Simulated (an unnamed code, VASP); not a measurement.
# PtSe2 in two plane-wave programs, part 2 of 2

One calculation is typed for both programs; each brings its own data sets. How far apart do they land? The cell is generated by rule, not measured, and may not be a known phase. The cell is taken from a series of runs on this material, whose earlier steps may have relaxed, scaled, displaced or heated it; both programs get it as it stands.

VASP 6.6.1 and the unnamed code.

So far: Starting point; the unnamed code: zone-centre phonons, LDA; VASP: zone-centre phonons, LDA.

## Step 3: VASP: zone-centre phonons, LDA (continued)

Level of this step: LDA; plane waves and PAW (Pt, Se); invented cell (VASP).

Numbers of over 12 decimals in the logs are rounded to 6 here.

Parts of OUTCAR (step 3):

```text
ion  position               nearest neighbor table
   1  0.500  0.500  0.500-   5 2.51   6 2.51   5 2.51   6 2.51   3 2.52   4 2.52
   2  0.000  0.000  0.000-   3 2.51   4 2.51   3 2.51   4 2.51   5 2.52   6 2.52
   3  0.732  0.877  0.500-   2 2.51   2 2.51   1 2.52
   4  0.268  0.123  0.500-   2 2.51   2 2.51   1 2.52
   5  0.232  0.623  0.000-   1 2.51   1 2.51   2 2.52
   6  0.768  0.377  0.000-   1 2.51   1 2.51   2 2.52

  LATTYP: Found a simple orthorhombic cell.
 ALAT       =     3.8551638804
 B/A-ratio  =     1.3888284654
 C/A-ratio  =     1.5123402286

 Subroutine GETGRP returns: Found  8 space group operations
 (whereof  4 operations were pure point group operations)

The static configuration has the point symmetry C_2h.
 The point group associated with its full space group is D_2h.

 Found    120 irreducible k-points:

   k-points           NKPTS =    120   k-points in BZ     NKDIM =    120   number of bands    NBANDS=     28

   dimension x,y,z NGX =    40 NGY =   48 NGZ =   28
   dimension x,y,z NGXF=    80 NGYF=   96 NGZF=   56

   ENCUT  =  500.0 eV  36.75 Ry    6.06 a.u.   9.76 10.63  7.03*2*pi/ulx,y,z

   NELECT =      44.0000    total number of electrons

 k-points in reciprocal lattice and weights: Automatic mesh
   0.00000000  0.00000000  0.00000000       0.002
   0.12500000  0.00000000  0.00000000       0.004
   0.25000000  0.00000000  0.00000000       0.004
   0.37500000  0.00000000  0.00000000       0.004
   0.50000000  0.00000000  0.00000000       0.002
   0.00000000  0.16666667  0.00000000       0.004
   0.12500000  0.16666667  0.00000000       0.008
   0.25000000  0.16666667  0.00000000       0.008
   0.37500000  0.16666667  0.00000000       0.008
[...]
-----------------------------------------------------------------------------------
    total drift:                               -0.000000     -0.000000     -0.000000

 Eigenvectors and eigenvalues of the dynamical matrix
 ----------------------------------------------------

   1 f  =    6.582390 THz    41.358375 2PiTHz  219.564889 cm-1    27.222565 meV
             X         Y         Z           dx          dy          dz
      2.677081  2.915160  1.927582     0.000000    0.000000   -0.377287
      0.000000  0.000000  0.000000     0.000000   -0.000000    0.377287
      3.920056  5.112787  1.927582    -0.000000   -0.000000   -0.422880
      1.434105  0.717533  1.927582     0.000000   -0.000000   -0.422880
      1.242976  3.632693  0.000000    -0.000000    0.000000    0.422880
      4.111186  2.197627  0.000000    -0.000000    0.000000    0.422880

   2 f  =    6.508067 THz    40.891389 2PiTHz  217.085737 cm-1    26.915189 meV
             X         Y         Z           dx          dy          dz
      2.677081  2.915160  1.927582     0.000000    0.000000    0.000000
      0.000000  0.000000  0.000000     0.000000   -0.000000    0.000000
      3.920056  5.112787  1.927582     0.374279    0.331535   -0.000000
      1.434105  0.717533  1.927582    -0.374279   -0.331535   -0.000000
      1.242976  3.632693  0.000000    -0.374279    0.331535   -0.000000
      4.111186  2.197627  0.000000     0.374279   -0.331535   -0.000000

   3 f  =    6.417865 THz    40.324632 2PiTHz  214.076917 cm-1    26.542143 meV
             X         Y         Z           dx          dy          dz
      2.677081  2.915160  1.927582    -0.000000   -0.000000   -0.472950
      0.000000  0.000000  0.000000    -0.000000    0.000000   -0.472950
      3.920056  5.112787  1.927582     0.000000    0.000000    0.371698
      1.434105  0.717533  1.927582    -0.000000    0.000000    0.371698
      1.242976  3.632693  0.000000    -0.000000   -0.000000    0.371698
      4.111186  2.197627  0.000000     0.000000   -0.000000    0.371698

   4 f  =    6.376056 THz    40.061940 2PiTHz  212.682329 cm-1    26.369236 meV
             X         Y         Z           dx          dy          dz
      2.677081  2.915160  1.927582    -0.263558   -0.081980    0.000000
      0.000000  0.000000  0.000000    -0.263558    0.081980    0.000000
      3.920056  5.112787  1.927582     0.207346    0.410994   -0.000000
      1.434105  0.717533  1.927582     0.207346    0.410994   -0.000000
      1.242976  3.632693  0.000000     0.207346   -0.410994    0.000000
      4.111186  2.197627  0.000000     0.207346   -0.410994    0.000000

   5 f  =    5.827691 THz    36.616462 2PiTHz  194.390844 cm-1    24.101382 meV
             X         Y         Z           dx          dy          dz
      2.677081  2.915160  1.927582    -0.159254    0.366929    0.000000
      0.000000  0.000000  0.000000     0.159254    0.366929    0.000000
      3.920056  5.112787  1.927582    -0.295008   -0.288046   -0.000000
      1.434105  0.717533  1.927582    -0.295008   -0.288046    0.000000
      1.242976  3.632693  0.000000     0.295008   -0.288046    0.000000
      4.111186  2.197627  0.000000     0.295008   -0.288046   -0.000000

   6 f  =    5.358651 THz    33.669396 2PiTHz  178.745349 cm-1    22.161589 meV
             X         Y         Z           dx          dy          dz
      2.677081  2.915160  1.927582    -0.000000    0.000000    0.000000
      0.000000  0.000000  0.000000     0.000000    0.000000   -0.000000
      3.920056  5.112787  1.927582     0.388381    0.314897   -0.000000
      1.434105  0.717533  1.927582    -0.388381   -0.314897    0.000000
      1.242976  3.632693  0.000000     0.388381   -0.314897   -0.000000
      4.111186  2.197627  0.000000    -0.388381    0.314897    0.000000

   7 f  =    4.958793 THz    31.157016 2PiTHz  165.407534 cm-1    20.507911 meV
             X         Y         Z           dx          dy          dz
      2.677081  2.915160  1.927582     0.000000   -0.000000    0.000000
      0.000000  0.000000  0.000000    -0.000000    0.000000    0.000000
      3.920056  5.112787  1.927582    -0.000000    0.000000   -0.500000
      1.434105  0.717533  1.927582     0.000000   -0.000000    0.500000
      1.242976  3.632693  0.000000     0.000000    0.000000   -0.500000
      4.111186  2.197627  0.000000    -0.000000   -0.000000    0.500000

   8 f  =    4.840832 THz    30.415847 2PiTHz  161.472790 cm-1    20.020065 meV
             X         Y         Z           dx          dy          dz
      2.677081  2.915160  1.927582     0.000000   -0.000000    0.000000
      0.000000  0.000000  0.000000     0.000000    0.000000    0.000000
      3.920056  5.112787  1.927582     0.000000   -0.000000    0.500000
      1.434105  0.717533  1.927582    -0.000000    0.000000   -0.500000
      1.242976  3.632693  0.000000    -0.000000   -0.000000   -0.500000
      4.111186  2.197627  0.000000    -0.000000    0.000000    0.500000

   9 f  =    4.639668 THz    29.151897 2PiTHz  154.762681 cm-1    19.188118 meV
             X         Y         Z           dx          dy          dz
      2.677081  2.915160  1.927582    -0.000000    0.000000   -0.000000
      0.000000  0.000000  0.000000     0.000000   -0.000000   -0.000000
      3.920056  5.112787  1.927582    -0.331535    0.374279    0.000000
      1.434105  0.717533  1.927582     0.331535   -0.374279   -0.000000
      1.242976  3.632693  0.000000     0.331535    0.374279    0.000000
      4.111186  2.197627  0.000000    -0.331535   -0.374279   -0.000000

  10 f  =    4.512418 THz    28.352358 2PiTHz  150.518060 cm-1    18.661853 meV
             X         Y         Z           dx          dy          dz
      2.677081  2.915160  1.927582     0.339073   -0.399727    0.000000
      0.000000  0.000000  0.000000     0.339073    0.399727   -0.000000
      3.920056  5.112787  1.927582    -0.266866    0.203486   -0.000000
      1.434105  0.717533  1.927582    -0.266866    0.203486    0.000000
      1.242976  3.632693  0.000000    -0.266866   -0.203486    0.000000
      4.111186  2.197627  0.000000    -0.266866   -0.203486   -0.000000

  11 f  =    4.346552 THz    27.310189 2PiTHz  144.985353 cm-1    17.975885 meV
             X         Y         Z           dx          dy          dz
      2.677081  2.915160  1.927582    -0.501536   -0.257954   -0.000000
      0.000000  0.000000  0.000000     0.501536   -0.257954    0.000000
      3.920056  5.112787  1.927582    -0.223151    0.202890    0.000000
      1.434105  0.717533  1.927582    -0.223151    0.202890    0.000000
      1.242976  3.632693  0.000000     0.223151    0.202890   -0.000000
      4.111186  2.197627  0.000000     0.223151    0.202890    0.000000

  12 f  =    3.657233 THz    22.979070 2PiTHz  121.992147 cm-1    15.125092 meV
             X         Y         Z           dx          dy          dz
      2.677081  2.915160  1.927582     0.000000    0.000000   -0.000000
      0.000000  0.000000  0.000000    -0.000000   -0.000000    0.000000
      3.920056  5.112787  1.927582    -0.314897    0.388381   -0.000000
      1.434105  0.717533  1.927582     0.314897   -0.388381    0.000000
      1.242976  3.632693  0.000000    -0.314897   -0.388381   -0.000000
      4.111186  2.197627  0.000000     0.314897    0.388381   -0.000000

  13 f  =    2.421239 THz    15.213091 2PiTHz   80.763828 cm-1    10.013434 meV
             X         Y         Z           dx          dy          dz
      2.677081  2.915160  1.927582     0.472334   -0.149578    0.000000
      0.000000  0.000000  0.000000    -0.472334   -0.149578   -0.000000
      3.920056  5.112787  1.927582    -0.336413    0.118702    0.000000
      1.434105  0.717533  1.927582    -0.336413    0.118702   -0.000000
      1.242976  3.632693  0.000000     0.336413    0.118702    0.000000
      4.111186  2.197627  0.000000     0.336413    0.118702    0.000000
    [... 43 further lines ...]
      1.242976  3.632693  0.000000     0.333431   -0.001008   -0.000000
      4.111186  2.197627  0.000000     0.333431   -0.001008   -0.000000

 ELASTIC MODULI CONTR FROM IONIC RELAXATION (kBar)
 Direction    XX          YY          ZZ          XY          YZ          ZX
 --------------------------------------------------------------------------------
 XX        -116.8063    128.8063   -156.2617      0.0000     -0.0000      0.0000
 YY         128.8063   -237.7421     82.7812     -0.0000     -0.0000     -0.0000
 ZZ        -156.2617     82.7812   -292.8070     -0.0000     -0.0000     -0.0000
 XY           0.0000     -0.0000     -0.0000    -64.6307      0.0000     -0.0000
 YZ          -0.0000     -0.0000     -0.0000      0.0000    -57.2325     -0.0000
 ZX           0.0000     -0.0000     -0.0000     -0.0000     -0.0000   -536.9858
 --------------------------------------------------------------------------------
```

## Step 4: Side by side

Known differences besides the potentials themselves: the two LDA forms differ slightly; the data sets hold 100 valence electrons in the unnamed code (on its default PAW (the set named soft_2) files) and 44 in VASP; the cutoff is 420 eV in the unnamed code and 500 eV in VASP; VASP's log shows a relativistic correction to its local exchange, the unnamed code's none. Total energies have different zeros and are not compared.

Both answers:

| quantity | unnamed code | VASP | difference |
| --- | --- | --- | --- |
| optical mode 1 (cm⁻¹) | 72.3 | 71.9 | +0.53 % |
| optical mode 2 (cm⁻¹) | 76.0 | 75.8 | +0.20 % |
| optical mode 3 (cm⁻¹) | 80.2 | 80.8 | -0.74 % |
| optical mode 4 (cm⁻¹) | 122.5 | 122.0 | +0.38 % |
| optical mode 5 (cm⁻¹) | 144.6 | 145.0 | -0.30 % |
| optical mode 6 (cm⁻¹) | 150.2 | 150.5 | -0.19 % |
| optical mode 7 (cm⁻¹) | 155.0 | 154.8 | +0.17 % |
| optical mode 8 (cm⁻¹) | 159.9 | 161.5 | -0.95 % |
| optical mode 9 (cm⁻¹) | 164.1 | 165.4 | -0.77 % |
| optical mode 10 (cm⁻¹) | 177.2 | 178.7 | -0.86 % |
| optical mode 11 (cm⁻¹) | 192.9 | 194.4 | -0.79 % |
| optical mode 12 (cm⁻¹) | 210.9 | 212.7 | -0.84 % |
| optical mode 13 (cm⁻¹) | 213.1 | 214.1 | -0.47 % |
| optical mode 14 (cm⁻¹) | 215.3 | 217.1 | -0.82 % |
| optical mode 15 (cm⁻¹) | 217.9 | 219.6 | -0.76 % |

Modes are paired by rising frequency, not by their patterns, so a pair may set unlike modes beside each other; they are those without the splitting of longitudinal modes.

## Step 5: Outcome

| Item | Value |
| --- | --- |
| r.m.s. difference of the optical zone-centre modes, each program's sorted by frequency (zone-centre phonons, LDA) | 1.2 cm⁻¹ |
| difference in optical mode 8 (zone-centre phonons, LDA) | -0.9 % |

What this shows: The r.m.s. difference of the optical zone-centre modes, each program's sorted by frequency is 1.2 cm⁻¹ (zone-centre phonons, LDA). The data sets hold unlike numbers of valence electrons (100 in the unnamed code and 44 in VASP), so part of the differences may come from the potentials. Among the rows given in per cent, the largest difference of the zone-centre phonons, LDA pair is in optical mode 8, -0.9 %. Such differences can come from data sets, numerical settings and the points named under the comparisons, not from the functional's error against experiment.

What the underlying runs cost (DFPT phonons, LDA, PtSe2, 6 atoms, k-mesh 8×6×10), on shared hosts:

| program | cutoff | hardware | wall time |
| --- | --- | --- | --- |
| VASP | 500 eV | 1 × NVIDIA H100 80GB HBM3 (shared with other runs) with 1 MPI rank × 3 threads of AMD EPYC 7R13 (Zen 3) | not given |
| unnamed code | 420 eV | 8 threads of Arm Neoverse N1 | 3.6 min |

[Lines on the potential files, build, host, timing and source positions are cut from VASP's logs without a mark.]

[Logs are printed without paths, hosts, clocks, repeated set-up lines and the standing remarks that a program may print on its own settings, such as how far it seeks lower states.]

[Hosts, paths, dates, database ids (printed as entryN), source tags and the programs' standing remarks are cut or masked in the printed files.]

[VASP runs that did not converge can be left out without a line of their own.]
